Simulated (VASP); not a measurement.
# LaS2 in VASP: a series of runs, part 2 of 3

VASP 6.6.1. The steps go on from the part before.

### Step 5. Single point, PBEsol

This run uses another cell than the first one, of 26.93 Å³/atom.

INCAR reads:

```
PREC     = Accurate       # precision mode
ENCUT    = 520            # plane-wave cutoff, eV
EDIFF    = 1E-6           # SCF threshold, eV
ISMEAR   = 0              # smearing method
SIGMA    = 0.05           # smearing width, eV
LREAL    = False          # projectors in reciprocal space
LASPH    = True           # aspherical terms in the spheres
NELM     = 100            # most SCF steps
ALGO     = Normal         # electronic algorithm
ISIF     = 2              # what is computed and relaxed
LWAVE    = False          # write WAVECAR
LCHARG   = True           # write CHGCAR
GGA      = PS             # functional
LELF     = True           # ELF
LVHAR    = True         
NBANDS   = 18             # bands
```

KPOINTS reads:

```
regular mesh
0
Gamma
  8 8 8
```

POSCAR reads:

```
LaS2
1.0
    0.0000000000      3.4310102071      3.4310102071
    3.4310102071      0.0000000000      3.4310102071
    3.4310102071      3.4310102071      0.0000000000
La S
1 2
Direct
    0.0000000000      0.0000000000      0.0000000000
    0.2500000000      0.2500000000      0.2500000000
    0.7500000000      0.7500000000      0.7500000000
```

Potentials or basis: VASP PAW PBE potentials, release 64 (La, S).

On the command line:

```console
$ cat potpaw_PBE.64/La/POTCAR potpaw_PBE.64/S/POTCAR > POTCAR
$ mpirun -np 1 vasp_std > vasp.out
```

OUTCAR:

```text
PREC = Accurate
   ENCUT = 520
   EDIFF = 1E-6
   ISMEAR = 0
   LREAL = False
   LASPH = True
   NELM = 100
   ISIF = 2
   GGA = PS

 ion  position               nearest neighbor table
   1  0.000  0.000  0.000-   3 2.97   3 2.97   3 2.97   2 2.97   3 2.97   2 2.97   2 2.97   2 2.97

   2  0.250  0.250  0.250-   1 2.97   1 2.97   1 2.97   1 2.97
   3  0.750  0.750  0.750-   1 2.97   1 2.97   1 2.97   1 2.97

  LATTYP: Found a face centered cubic cell.
 ALAT       =     6.8620204142

  Lattice vectors:
[... 695 lines left out ...]

  FORCE on cell =-STRESS in cart. coord.  units (eV):
  Direction    XX          YY          ZZ          XY          YZ          ZX
  --------------------------------------------------------------------------------------
  -------------------------------------------------------------------------------------
  Total       -1.7466885     -1.7466885     -1.7466885     -0.0000000     -0.0000000      0.0000000
  in kB      -34.6441586    -34.6441586    -34.6441586     -0.0000000     -0.0000000      0.0000000
  external PRESSURE =     -34.6441586 kB  Pullay stress =       0.0000000 kB

 VOLUME and BASIS-vectors are now :
 -----------------------------------------------------------------------------
  energy-cutoff  :      520.00
  volume of cell :       80.78
      direct lattice vectors                 reciprocal lattice vectors
     0.000000000  3.431010207  3.431010207    -0.145729674  0.145729674  0.145729674
     3.431010207  0.000000000  3.431010207     0.145729674 -0.145729674  0.145729674
     3.431010207  3.431010207  0.000000000     0.145729674  0.145729674 -0.145729674

 POSITION                                       TOTAL-FORCE (eV/Angst)
 -----------------------------------------------------------------------------------
      0.00000      0.00000      0.00000         0.000000      0.000000      0.000000
      1.71551      1.71551      1.71551        -0.000000     -0.000000     -0.000000
      5.14652      5.14652      5.14652         0.000000      0.000000      0.000000
 -----------------------------------------------------------------------------------
    total drift:                                0.000000      0.000000      0.000000

  FREE ENERGIE OF THE ION-ELECTRON SYSTEM (eV)
  ---------------------------------------------------
  free  energy   TOTEN  =       -18.6756289169 eV

  energy  without entropy=      -18.6682630347  energy(sigma->0) =      -18.67194598
```

OSZICAR:

```text
N       E                     dE             d eps       ncg     rms          rms(c)
DAV:   1     0.198867390386E+03    0.19887E+03   -0.85599E+03  1060   0.150E+03
DAV:   2     0.181255871162E+02   -0.18074E+03   -0.17001E+03  1360   0.238E+02
DAV:   3    -0.167357120878E+02   -0.34861E+02   -0.33475E+02  1612   0.140E+02
DAV:   4    -0.187913232566E+02   -0.20556E+01   -0.20157E+01  1738   0.330E+01
DAV:   5    -0.188814258291E+02   -0.90103E-01   -0.89524E-01  1642   0.552E+00    0.481E+00
DAV:   6    -0.186967158900E+02    0.18471E+00   -0.50854E-01  1672   0.362E+00    0.331E+00
DAV:   7    -0.186690874682E+02    0.27628E-01   -0.11324E-01  1784   0.212E+00    0.133E+00
DAV:   8    -0.186737666819E+02   -0.46792E-02   -0.22053E-02  1744   0.142E+00    0.210E-01
DAV:   9    -0.186747708947E+02   -0.10042E-02   -0.38073E-03  1892   0.663E-01    0.102E-01
DAV:  10    -0.186754275311E+02   -0.65664E-03   -0.12146E-03  1512   0.220E-01    0.429E-02
DAV:  11    -0.186755965905E+02   -0.16906E-03   -0.63777E-04  2016   0.163E-01    0.258E-02
DAV:  12    -0.186756053210E+02   -0.87305E-05   -0.19085E-05  1760   0.297E-02    0.212E-02
DAV:  13    -0.186756248128E+02   -0.19492E-04   -0.81046E-05  1584   0.572E-02    0.117E-02
DAV:  14    -0.186756282556E+02   -0.34427E-05   -0.19845E-05  1960   0.226E-02    0.660E-03
DAV:  15    -0.186756289169E+02   -0.66128E-06   -0.43459E-06  1496   0.119E-02
   1 F= -.18675629E+02 E0= -.18671946E+02  d E =-.736588E-02
```

stdout:

```text
POSCAR found type information on POSCAR LaS
 POSCAR found :  2 types and       3 ions
 scaLAPACK will be used
 -----------------------------------------------------------------------------
|                                                                             |
|                                                                             |
|     You enforced a specific xc type in the INCAR file but a different       |
|     I HOPE YOU KNOW WHAT YOU ARE DOING!                                     |
|                                                                             |
 -----------------------------------------------------------------------------

 LDA part: xc-table for (Slater+PW92), standard interpolation
 POSCAR, INCAR and KPOINTS ok, starting setup
 FFT: planning ... GRIDC
 FFT: planning ... GRID_SOFT
 FFT: planning ... GRID
 WAVECAR not read
 entering main loop
```

Wall time 79 s (1 thread of Intel Xeon 8259CL, shared host); peak memory 0.23 GiB.

What came out:

```yaml
Free_energy: -18.6756 eV
Pressure: -3.5 GPa
Band_gap_on_the_k_mesh: zero (an odd number of electrons rules out a gap without spin polarisation)
```

Caveat: the cell stands under tension; the PAW data sets were made with another functional, which shifts forces and pressure a little; spin-orbit coupling is left out, which moves the levels of the heavy elements.

### Step 6. Single point, PBEsol

This run uses another cell than the first one, of 25.67 Å³/atom.

INCAR reads:

```
SYSTEM = LaS2
PREC = Accurate
ENCUT = 520
EDIFF = 1E-7
ISMEAR = 0
SIGMA = 0.05
LREAL = .FALSE.
LASPH = .TRUE.
NELM = 80
ALGO = Normal
ISIF = 2
LWAVE = .FALSE.
LCHARG = .FALSE.
GGA = PS
NBANDS = 18
```

KPOINTS reads:

```
Automatic mesh
0
G
  8 8 8
  0 0 0
```

POSCAR reads:

```
LaS2
1.0
    0.0000000000      3.3655413313      3.3991967446
    3.3655413313      0.0000000000      3.3991967446
    3.3655413313      3.3655413313      0.0000000000
La S
1 2
Direct
    0.0000000000      0.0000000000      0.0000000000
    0.2500000000      0.2500000000      0.2500000000
    0.7500000000      0.7500000000      0.7500000000
```

Potentials or basis: VASP PAW PBE potentials, release 64 (La, S).

On the command line:

```console
$ cat potpaw_PBE.64/La/POTCAR potpaw_PBE.64/S/POTCAR > POTCAR
$ mpirun -np 1 vasp_std > vasp.out
```

OUTCAR:

```text
SYSTEM = LaS2
   PREC = Accurate
   ENCUT = 520
   EDIFF = 1E-7
   ISMEAR = 0
   LREAL = .FALSE.
   LASPH = .TRUE.
   NELM = 80
   ISIF = 2
   GGA = PS

 ion  position               nearest neighbor table
   1  0.000  0.000  0.000-   3 2.92   3 2.92   2 2.92   2 2.92   3 2.92   2 2.92   3 2.92   2 2.92

   2  0.250  0.250  0.250-   1 2.92   1 2.92   1 2.92   1 2.92
   3  0.750  0.750  0.750-   1 2.92   1 2.92   1 2.92   1 2.92

  LATTYP: Found a body centered tetragonal cell.
 ALAT       =     4.7595941955
 C/A-ratio  =     1.4283556980

  Lattice vectors:

 A1 = (  -3.3655413313,   0.0000000000,   3.3991967446)
 A2 = (   3.3655413313,   0.0000000000,   3.3991967446)
 A3 = (   0.0000000000,   3.3655413313,  -3.3991967446)

Analysis of symmetry for initial positions (statically):
=====================================================================
 Subroutine PRICEL returns:
 Original cell was already a primitive cell.

 Routine SETGRP: Setting up the symmetry group for a
 body centered tetragonal supercell.

 Subroutine GETGRP returns: Found 16 space group operations
 (whereof 16 operations were pure point group operations)
 out of a pool of 16 trial point group operations.

The static configuration has the point symmetry D_4h.

Analysis of symmetry for dynamics (positions and initial velocities):
=====================================================================
 Subroutine PRICEL returns:
 Original cell was already a primitive cell.

 Routine SETGRP: Setting up the symmetry group for a
 body centered tetragonal supercell.

 Subroutine GETGRP returns: Found 16 space group operations
 (whereof 16 operations were pure point group operations)
 out of a pool of 16 trial point group operations.

The dynamic configuration has the point symmetry D_4h.

 Subroutine INISYM returns: Found 16 space group operations
 (whereof 16 operations are pure point group operations),
 and found     1 'primitive' translations

----------------------------------------------------------------------------------------
[... 116 lines left out ...]
  volume/ion in A,a.u.               =      25.67       173.22
  Fermi-wavevector in a.u.,A,eV,Ry     =   1.094323  2.067970 16.293549  1.197542
  Thomas-Fermi vector in A             =   2.230625
   LORBIT       =      0    0 simple, 1 ext, 2 COOP (PROOUT), +10 PAW based schemes
   GGA     = PS    functional components
   LHFCALC =     F    Hartree Fock is set to
   AEXX    =    0.0000 exact exchange contribution
   IVDW    =     0    specifies the selected vdW correction
   LEPSILON=     F    determine dielectric tensor
   LRPA    =     F    only Hartree local field effects (RPA)
 non-spin polarized calculation
 Gauss-broadening in eV      SIGMA  =   0.05
  energy-cutoff  :      520.00
  volume of cell :       77.00
 maximum number of plane-waves:      2094
   NGX = 17   NGY = 17   NGZ = 17

 number of electron      23.0000000 magnetization

 Free energy of the ion-electron system (eV)
  ---------------------------------------------------
  ext. energy  EPLUGINS =         0.00000000
  ---------------------------------------------------
  free energy    TOTEN  =       -18.72796200 eV

  energy without entropy =      -18.72089203  energy(sigma->0) =      -18.72442702

 E-fermi :   4.6838     XC(G=0):  -9.5561

 val. band max:        4.6817303196   @ k =   0.5000   0.2500   0.1250
 cond. band min:       4.6878451403   @ k =  -0.3750   0.0000   0.2500
 fundamental gap:      0.0061148206
 Fermi energy:         4.6837785606

 k-point     1 :       0.0000    0.0000    0.0000
  band No.  band energies     occupation
      1     -26.3869      2.00000
      2     -10.1282      2.00000
      3     -10.1250      2.00000
      4     -10.1250      2.00000
      5      -7.2201      2.00000
      6      -5.5134      2.00000
[... 481 lines left out ...]
      5      -6.4081      2.00000
      6      -5.7935      2.00000
[... 10 lines left out ...]
     17       8.5925      0.00000
     18       8.6657      0.00000

 [... further k-points ...]

------------------------ aborting loop because EDIFF is reached ----------------------------------------

  FORCE on cell =-STRESS in cart. coord.  units (eV):
  Direction    XX          YY          ZZ          XY          YZ          ZX
  --------------------------------------------------------------------------------------
  -------------------------------------------------------------------------------------
  Total       -0.6046989     -0.6046989      0.1669457      0.0000000     -0.0000000     -0.0000000
  in kB      -12.5815351    -12.5815351      3.4735193      0.0000000     -0.0000000     -0.0000000
  external PRESSURE =      -7.2298503 kB  Pullay stress =       0.0000000 kB

 VOLUME and BASIS-vectors are now :
 -----------------------------------------------------------------------------
  energy-cutoff  :      520.00
  volume of cell :       77.00
      direct lattice vectors                 reciprocal lattice vectors
     0.000000000  3.365541331  3.399196745    -0.148564510  0.148564510  0.147093575
     3.365541331  0.000000000  3.399196745     0.148564510 -0.148564510  0.147093575
     3.365541331  3.365541331  0.000000000     0.148564510  0.148564510 -0.147093575

 POSITION                                       TOTAL-FORCE (eV/Angst)
 -----------------------------------------------------------------------------------
      0.00000      0.00000      0.00000         0.000000     -0.000000      0.000000
      1.68277      1.68277      1.69960         0.000000      0.000000      0.000000
      5.04831      5.04831      5.09880        -0.000000      0.000000     -0.000000
 -----------------------------------------------------------------------------------
    total drift:                                0.000000      0.000000      0.000000

  FREE ENERGIE OF THE ION-ELECTRON SYSTEM (eV)
  ---------------------------------------------------
  free  energy   TOTEN  =       -18.7279619991 eV

  energy  without entropy=      -18.7208920330  energy(sigma->0) =      -18.72442702
```

Wall time 3.2 min (1 thread of Intel Xeon 8259CL, shared host); peak memory 0.27 GiB.

What came out:

| Quantity | Value |
| --- | --- |
| Free energy | -18.7280 eV |
| Pressure | -0.7 GPa |
| Band gap on the k mesh | zero (an odd number of electrons rules out a gap without spin polarisation) |

Caveat: the PAW data sets were made with another functional, which shifts forces and pressure a little; spin-orbit coupling is left out, which moves the levels of the heavy elements.

(Continued in part 3 of 3.)
